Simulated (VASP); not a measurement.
A convergence study with VASP on YGe (space group P1): a few settings are varied, all else stays as given below, so the limit is that of these other settings. The cell's lengths are 1 % over those of the tabulated start and the atoms are moved off their ideal sites, so it is off equilibrium.

```
CELL_PARAMETERS angstrom
      2.16269    -5.41582     0.00000
      2.16269     5.41582     0.00000
      0.00000     0.00000     3.99415
ATOMIC_POSITIONS crystal
  Y  0.14328 0.87145 0.24862
  Y  0.86600 0.14460 0.74337
  Ge 0.41776 0.58501 0.27092
  Ge 0.58696 0.41295 0.73710
```

Computed with PBEsol GGA, VASP's PBE PAW potentials (set 64) (plane waves; VASP 6.6.1). The last row used: 900 eV cut-off, 7×7×7 Γ-centred mesh, first-order Methfessel-Paxton smearing of 0.10 eV, potentials Y_sv Ge_h.

Energies of different potentials or hybrids have different zeros.

```csv
setting,E (eV/atom),pressure (GPa),largest force (eV/Å),plane waves
"ENCUT = 300, POTCAR Y_sv Ge_d",-6.8148,-5.08,0.636,1118
"ENCUT = 400, POTCAR Y_sv Ge_d",-6.8159,-4.52,0.633,1723
"ENCUT = 520, POTCAR Y_sv Ge_d",-6.8163,-4.33,0.634,2545
"ENCUT = 700, POTCAR Y_sv Ge_d",-6.8164,-4.32,0.635,3971
"ENCUT = 900, POTCAR Y_sv Ge_d",-6.8164,-4.30,0.635,5775
"ENCUT = 300, POTCAR Y_sv Ge",-6.8020,-4.12,0.670,1118
"ENCUT = 400, POTCAR Y_sv Ge",-6.8027,-4.06,0.669,1723
"ENCUT = 520, POTCAR Y_sv Ge",-6.8031,-4.04,0.669,2545
"ENCUT = 700, POTCAR Y_sv Ge",-6.8032,-4.03,0.669,3971
"ENCUT = 900, POTCAR Y_sv Ge",-6.8031,-4.03,0.669,5775
"ENCUT = 300, POTCAR Y_sv Ge_h",-6.5282,-47.53,0.667,1118
"ENCUT = 400, POTCAR Y_sv Ge_h",-6.8094,-5.48,0.637,1723
"ENCUT = 520, POTCAR Y_sv Ge_h",-6.8120,-4.57,0.637,2545
"ENCUT = 700, POTCAR Y_sv Ge_h",-6.8121,-4.28,0.640,3971
"ENCUT = 900, POTCAR Y_sv Ge_h",-6.8120,-4.29,0.640,5775
```

Left out are rungs that failed or repeat a setting and relaxations that didn't move; long series are thinned to 24 rows.

The structure comes from a computed database's YGe entry; how it stands against other phases isn't given here. The cell was not relaxed at this level, it is distorted from the ideal structure.
